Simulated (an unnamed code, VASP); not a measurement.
# Cross-check of Re2W (Re-W-Re stack, (100) layers) between VASP and the unnamed code, part 2 of 2

Aim: how closely do two programs agree when they are given the same cell, functional and k mesh? The cell is taken from a series of runs on this material, whose earlier steps may have relaxed, scaled, displaced or heated it; both programs get it as it stands.

VASP 6.6.1 and the unnamed code.

So far: Starting point; VASP: zone-centre phonons, PBE.

**3. The unnamed code: zone-centre phonons, PBE**

Level of this step: the unnamed code beside VASP: Kohn-Sham DFT, plane waves, PBE (unnamed code).

The unnamed code runs on its default PAW (the set named soft_2) files.

The same cell, functional, mesh and smearing now go to the unnamed code, which takes its cutoff from its data sets.

Input file input.yaml:

```yaml
crystal:
  lattice:
    - [2.6917728709, 0.0, 0.0]
    - [0.0, 2.6917728709, 0.0]
    - [0.0, 0.0, 31.762700784]
  atoms:
    - { symbol: Re, position: [0.0, 0.0, 0.172992646] }
    - { symbol: W, position: [0.5, 0.5, 0.2358324329] }
    - { symbol: Re, position: [0.0, 0.0, 0.2986722198] }
  periodic: [true, true, false]
kpoints:
  mp_grid: { grid: [6, 6, 1] }
hamiltonian:
  xc: pbe
scf:
  occupations: { method: methfessel_paxton, width: 0.2 }
output:
  eigenvalues: true
phonons:
  method: dfpt
  qmesh: [2, 2, 1]
  temperatures: { t_max: 1000, t_step: 50 }
  qpath:
    path: [[0.0, 0.0, 0.0], [0.0, 0.5, 0.0], [0.5, 0.5, 0.0], [0.0, 0.0, 0.0]]
    npoints: 10
```

Command:

```sh
> dft run input.yaml --threads 8 --pin off --max-ram 16384MiB --backend cpu --events-out ev --progress --plain --runs-dir out
```

Numbers of over 12 decimals in the logs are rounded to 6 here.

What it wrote:

```text
Warning: crystal.symmetry: narrowed to the stabiliser of the run's FFT grids — unitary ops 16 → 8. A phonons.method: dfpt run fills in the rows of the dynamical matrix that it does not solve by its symmetry operations, which is exact only for operations that map its FFT grids onto themselves: filled in by any other, the frequencies could depend on the order in which like atoms are typed, or, by more than the grids' own error, on where the crystal sits among the grids' points. Excluded: 8 operations. The run can therefore solve more perturbations, solve them on more k-points, or both, and cost more. [rest of the remark cut]
Engine: dft, aarch64-unknown-linux-gnu
Pseudopotentials: kind: paw
Pseudopotential: Re, paw, valence charge 15, recommended cutoff 420 eV (normal), Re.paw
Pseudopotential: W, paw, valence charge 14, recommended cutoff 420 eV (normal), W.paw
Functional definition: PBE
  parameter kappa = 0.804
  parameter beta = 0.066725
  exchange = pbe_x(kappa = kappa, mu = beta*pi^2/3)
  correlation = pbe_c(beta = beta)
Crystal: 3 atoms, lattice volume = 230.141 Å³
Basis set: ecut = 420 eV, 4567 PW (Γ), exchange–correlation on 36×36×432 points (8 copies of the dense FFT grid, shifted against one another)
Bands: 27, of which v1, the nominal top of the filled ones, is band 22 counted from 1 (21 counted from 0)
Symmetry: 16 space group operations
k-points: 10 of 36 (irreducible under 8 space group operations)
Non-local potential: Re, projectors of the file, l = 0: 3, l = 1: 2, l = 2: 2, l = 3: 1
Non-local potential: W, projectors of the file, l = 0: 3, l = 1: 2, l = 2: 2, l = 3: 1
PAW form: soft (Blöchl's): semilocal exchange-correlation on the pseudo side does not see the compensation charge
PAW one-centre angular grid: Re, 590 points (default); XC on 64 Gauss nodes
PAW one-centre angular grid: W, 590 points (default); XC on 64 Gauss nodes
Initial density: superposition of atomic densities (neutral atoms: chi_scale 0, normalization atom), corrected by the library's trained network
Initial wavefunctions: pseudopotential atomic-orbital guess
Functional: x = pbe(κ = 0.804, μ = 0.219515), c = pbe(β = 0.066725)
SCF iter   1: F=—  HF=-32117.198900 eV  |F-HF|=—  |Δ(HF+E_count)|=         —  Δρ=8.92e-3  dr2=6.80e-1  ethr=1.77e-3  ⟨swp⟩=11.8  Hψ=1923  notcnv=0
preconditioner: auto → LDOS  [metal: Δε(μ)=0.077 eV  Ē_g=4.604 eV  σ=0.200 eV  W_gap=0.31  n_scr=20 (ndim 8)  ℏωp=10.9 eV  f_vac=0.737  D(μ)=3.56/eV (n_scr^D=16)  β→1.0]
SCF iter   2: F=—  HF=-32117.174556 eV  |F-HF|=—  |Δ(HF+E_count)|=   2.43e-2  S|Δr|=    0.00e0  Δρ=7.40e-3  dr2=5.69e-1  ethr=1.55e-3  ⟨swp⟩=3.3  Hψ=617  notcnv=0  defer=3
SCF iter   3: F=—  HF=-32117.122644 eV  |F-HF|=—  |Δ(HF+E_count)|=   5.19e-2  S|Δr|=    0.00e0  Δρ=1.27e-3  dr2=4.68e-3  ethr=1.29e-3  ⟨swp⟩=2.4  Hψ=361  notcnv=0  defer=3
SCF iter   4: F=—  HF=-32117.126029 eV  |F-HF|=—  |Δ(HF+E_count)|=   3.38e-3  S|Δr|=    0.00e0  Δρ=4.29e-4  dr2=1.25e-3  ethr=1.06e-5  ⟨swp⟩=4.4  Hψ=738  notcnv=0  defer=2
SCF iter   5: F=—  HF=-32117.125847 eV  |F-HF|=—  |Δ(HF+E_count)|=   1.82e-4  S|Δr|=    0.00e0  Δρ=9.42e-5  dr2=2.60e-5  ethr=2.83e-6  ⟨swp⟩=4.1  Hψ=581  notcnv=0  defer=2
SCF iter   6: F=—  HF=-32117.125857 eV  |F-HF|=—  |Δ(HF+E_count)|=   9.71e-6  S|Δr|=    0.00e0  Δρ=3.75e-5  dr2=5.44e-6  ethr=5.90e-8  ⟨swp⟩=4.1  Hψ=672  notcnv=0  defer=2
SCF iter   7: F=—  HF=-32117.125862 eV  |F-HF|=—  |Δ(HF+E_count)|=   4.75e-6  S|Δr|=    0.00e0  Δρ=9.43e-6  dr2=3.10e-7  ethr=1.24e-8  ⟨swp⟩=3.5  Hψ=506  notcnv=0  defer=2
SCF iter   8: F=—  HF=-32117.126069 eV  |F-HF|=—  |Δ(HF+E_count)|=   2.07e-4  S|Δr|=    0.00e0  Δρ=2.81e-6  dr2=1.17e-7  ethr=7.04e-10  ⟨swp⟩=4.6  Hψ=744  notcnv=0  defer=2
SCF iter   9: F=—  HF=-32117.126069 eV  |F-HF|=—  |Δ(HF+E_count)|=   4.72e-8  S|Δr|=    0.00e0  Δρ=1.46e-6  dr2=4.94e-9  ethr=2.65e-10  ⟨swp⟩=3.8  Hψ=577  notcnv=0  defer=2
SCF iter  10: F=—  HF=-32117.126069 eV  |F-HF|=—  |Δ(HF+E_count)|=   8.63e-9  S|Δr|=    0.00e0  Δρ=6.74e-7  dr2=1.80e-9  ethr=1.12e-11  ⟨swp⟩=3.9  Hψ=626  notcnv=0  defer=2
SCF iter  11: F=—  HF=-32117.126069 eV  |F-HF|=—  |Δ(HF+E_count)|=  2.07e-10  S|Δr|=    0.00e0  Δρ=1.03e-7  dr2=2.06e-11  ethr=4.09e-12  ⟨swp⟩=4.0  Hψ=642  notcnv=0  defer=2
SCF iter  12: F=-32117.126069 eV  HF=-32117.126069 eV  |F-HF|=8.37e-11  |Δ(HF+E_count)|=   1.37e-9  S|Δr|=    0.00e0  Δρ=2.08e-8  dr2=9.24e-13  ethr=1.00e-12  ⟨swp⟩=17.8  Hψ=2322  notcnv=0
SCF 1 converged in 12 iterations: F = -32117.126069 eV  dr2 = 9.24e-13
  greatest PAW one-centre occupation: 1.000 electrons in one spin orbital (limit 2), on the Re atom at site 2 (counted from 0), in its partial waves of l = 0
phonons: the bands overlap, so this run is a metal and interpolates without the dipole-dipole term. If the crystal is really an insulator or semiconductor, its LO-TO splitting is missing
NSCF: frozen V_eff on 10 k-points
NSCF: frozen V_eff on 16 k-points
DFPT response loops at q = (0, 0, 0) (fractional): preconditioner auto → none (partly filled bands, converged f_vac=0.736); β = 0.50; Broyden in place of MSR1
NSCF: frozen V_eff on 32 k-points
DFPT response loops at q = (0, -0.5, 0) (fractional): mixed as the last ones told, above
NSCF: frozen V_eff on 32 k-points
DFPT response loops at q = (-0.5, -0.5, 0) (fractional): mixed as the last ones told, above
SCF converged after 12 iterations
Stability not checked: this state was not tested for a lower state beside it, because cold or Methfessel-Paxton smearing, or corrected tetrahedra, fill the levels in a way that the test cannot read (fill_not_monotonic; see scf.lower_state_search)
Free energy (F): -32117.126069 eV
Harris-Foulkes:  -32117.126069 eV  (|F-HF|=8.37e-11)
Internal energy: -32117.128540 eV  (E = F + TS)
E sigma→0 (E₀):  -32117.126687 eV
Entropy (-TS):   0.002471 eV (0.824 meV/atom)
Fermi energy:    -4.499144 eV
--- Per-component energies (eV) ---
  E_band       = -1459.843456
  E_kinetic    = 1527.955823
  E_local      = -146722.844333  (includes V_loc(G=0)·N_el)
  E_nonlocal   = 104.562881
  E_hartree    = 72442.694738
  E_xc         = -1070.475500
  E_vxc        = -841.263511  (∫ρ·V_xc dr)
  E_paw        = -25882.164653  (= ΣΔE_a)
  E_vpaw       = -413.643454  (= ΣTr[D̂ρ^β])
  E_aug_tail   = -0.000226  (compensation charges beyond the density's cutoff)
  E_ewald      = 67483.142730
  E_smearing   = 0.002471  (= −TS)
  E_closure    = 0.000000  (closes the sum)
  Σ components = -32117.126069   (vs F -32117.126069, Δ=0.00e0)
--- Band table (eV; the first three rows and the last of 10) ---
  k-point 0: bands = [... 18 lower, -6.3949, -5.4903, -5.0482, -5.0482, -4.0088, -3.5218, -3.5218, -3.2512, ... 1 higher]
  k-point 1: bands = [... 18 lower, -6.7555, -5.9739, -5.3902, -4.8848, -4.3647, -4.2619, -3.8329, -2.7198, ... 1 higher]
  k-point 2: bands = [... 18 lower, -6.3203, -5.8912, -5.8590, -5.0523, -4.6639, -4.0213, -3.5600, -3.2952, ... 1 higher]
  k-point 9: bands = [... 18 lower, -7.1236, -4.2223, -3.0332, -3.0332, -2.0709, -1.5001, 0.3764, 0.3764, ... 1 higher]
--- Phonons (Γ-DFPT): 6 representative perturbations + reference (Σ response iterations 32) ---
  ASR residual: 1.934e-4 → 0.000e0 eV/Å²; symmetrization residual: 1.150e-4 eV/Å²
  The last average, over the group as it would stand without the narrowing to the FFT grids, took up to 9.167e-6 eV/Å² of the zone centre's force constants
  ASR residual per site (eV/Å²): 9.67e-5 1.93e-4 1.03e-4
  Γ frequencies (cm⁻¹): 0.00 0.00 0.00 70.89 70.89 105.54 105.54 121.65 159.54
--- Phonons (arbitrary-q DFPT): 3 irreducible q on the 2×2×1 mesh ---
  q = [0.0000, 0.0000, 0.0000] (star 1, of the zone-centre solve; hermiticity 2.00e-5, symmetrization 9.79e-13, taken by the last average 7.96e-7): -0.00 0.00 0.00 70.89 70.89 105.54 105.54 121.65 159.54
  q = [0.0000, -0.5000, 0.0000] (star 2, 9 solved perturbations on 16 of 36 k-point pairs; hermiticity 3.59e-6, symmetrization 5.22e-10, taken by the last average 2.70e-7): -139.46 -102.63 -72.14 -51.18 -45.68 -33.72 57.48 135.20 219.98
  q = [-0.5000, -0.5000, 0.0000] (star 1, 6 solved perturbations in 78 linear systems a pass and spin channel, the states on 16 of 36 k-point pairs; hermiticity 1.49e-6, symmetrization 8.44e-10, taken by the last average 2.41e-7): -130.00 -130.00 -122.27 -122.27 -77.66 47.96 86.25 232.82 232.82
  sum rule: each row above includes the acoustic sum rule's correction from the zone centre's row sums; it moved no ω² by more than (0.53 cm⁻¹)²
  mesh force constants: q→R imaginary residual 6.46e-18; ASR residual 1.934e-4 → 0.000e0 eV/Å²; symmetrization residual 1.421e-14 eV/Å²
  interpolated dispersion: 31 rows × 9 modes
  density of states and harmonic sums: on the 24×24×1 q-mesh, interpolated from the force constants of a 2×2×1 supercell (no non-analytic term)
  largest difference from the sums on the solved wave vectors: F 1.30e-1 eV, S 1.65e-4 and C_V 3.74e-5 eV/K
  zero-point energy: 0.031821 eV/cell   skipped modes (ω ≤ 0): 414, of them read as no rigid motion or as one in doubt: 411 (4.585e0 modes/cell left out, lowest -139.46 cm⁻¹)   left out of the sums: 5.10e-1 of the cell's modes: C_V's classical limit lies that fraction below 3 k_B per atom; for a crystal, a wire or a layer, F and S can be off by more, and a phonons.interpolated_qmesh denser along its periods is the remedy for the sampling
```

Wall time 35 s (8 threads of Arm Neoverse V2, shared host); peak memory 1 GiB.

**4. Differences**

Known differences besides the potentials themselves: the unnamed code cuts the interaction across the vacuum, VASP repeats the sheet without a dipole correction; VASP's run holds the zone centre alone; the data sets hold 44 valence electrons in the unnamed code (on its default PAW (the set named soft_2) files) and 20 in VASP; the cutoff is 420 eV in the unnamed code and 600 eV in VASP. Total energies have different zeros and are not compared.

The two programs side by side:

```tsv
quantity	unnamed code	VASP	difference
optical mode 1 to 2 (cm⁻¹)	70.9	69.9	+1.42 %
optical mode 3 to 4 (cm⁻¹)	105.5	101.8	+3.69 %
optical mode 5 (cm⁻¹)	121.7	121.3	+0.26 %
optical mode 6 (cm⁻¹)	159.5	155.9	+2.33 %
```

Modes are paired by rising frequency, not by their patterns, so a pair may set unlike modes beside each other; they are those without the splitting of longitudinal modes. Where the cell holds vacuum, a pressure given here is an average over it and none of the material.

**5. Summary of results**

| Item | Value |
| --- | --- |
| r.m.s. difference of the optical zone-centre modes, each program's sorted by frequency (zone-centre phonons, PBE) | 2.7 cm⁻¹ |
| difference in optical mode 3 to 4 (zone-centre phonons, PBE) | +3.7 % |

In words: The r.m.s. difference of the optical zone-centre modes, each program's sorted by frequency is 2.7 cm⁻¹ (zone-centre phonons, PBE). The data sets hold unlike numbers of valence electrons (44 in the unnamed code and 20 in VASP), so part of the differences may come from the potentials. Among the rows given in per cent, the largest difference of the zone-centre phonons, PBE pair is in optical mode 3 to 4, +3.7 %. How closely two codes agree says nothing of how well the functional describes the real material.

[Lines on the potential files, build, host, timing and source positions are cut from VASP's logs without a mark.]

[Logs are printed without paths, hosts, clocks, repeated set-up lines and the standing remarks that a program may print on its own settings, such as how far it seeks lower states.]

[Hosts, paths, dates, database ids (printed as entryN), source tags and the programs' standing remarks are cut or masked in the printed files.]

[VASP runs that did not converge can be left out without a line of their own.]
